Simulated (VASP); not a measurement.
TaPbO4:

```
CELL_PARAMETERS angstrom
0.00000 3.40732 3.40732
3.40732 0.00000 3.40732
3.40732 3.40732 0.00000
ATOMIC_POSITIONS crystal
Ta 0.25000 0.25000 0.25000
Pb 0.00000 0.00000 0.00000
O 0.62462 0.62462 0.62462
O 0.62462 0.62462 0.12615
O 0.62462 0.12615 0.62462
O 0.12615 0.62462 0.62462
```

The cell was built by a generator and needn't be a form met in nature.

```yaml
Program: VASP 6.6.1
Task: relaxation of cell and atoms
Functional: PBE
Potentials_or_basis: VASP PAW PBE potentials, release 64 (Ta_pv, Pb_d, O)
Cutoff: 520 eV
k_mesh: 4 × 4 × 4
Occupations: gaussian, width 0.15 eV
Spin: no spin polarisation
```

At the start: pressure -13.4 GPa; volume 13.19 Å³/atom.

Q: Where does the relaxation end?

A: Over 5 steps the energy falls by 72.5 meV/atom and the volume is 11.71 Å³/atom (-11.2 %); space group F-43m (No. 216, to 0.05 Å).

The path:
```tsv
step	energy change (eV)	largest force (eV/Å)	pressure (GPa)	volume (Å³)
1	0.0000	0.2598	-13.39	79.12
2	-0.3702	0.0981	7.05	67.15
3	-0.4320	0.1603	0.25	70.05
4	-0.4319	0.1625	-0.19	70.23
5	-0.4350	0.0476	0.02	70.26
```

Final structure:
```xyz
6
Lattice="0.0000 3.2750 3.2750 3.2750 0.0000 3.2750 3.2750 3.2750 0.0000" Properties=species:S:1:pos:R:3 pbc="T T T"
Ta    1.6375    1.6375    1.6375
Pb    6.5501    3.2750    3.2750
O     4.0821    4.0821    4.0821
O     2.4680    2.4680    4.0821
O     2.4680    4.0821    2.4680
O     4.0821    2.4680    2.4680
```

Caveat: the k mesh is coarse (spacing up to 0.40 Å⁻¹), so the values aren't converged; an odd number of electrons without spin polarisation forces a metal; a magnetic or distorted state may lie lower.

Time and hardware: the PBE cell relaxation behind this (6 atoms in its input) needed 22 s of wall time on 2 MPI ranks of AMD EPYC 9R45 (Zen 5). Command: `mpirun -np 2 vasp_std > vasp.out`. The host was shared, so the time is rough.
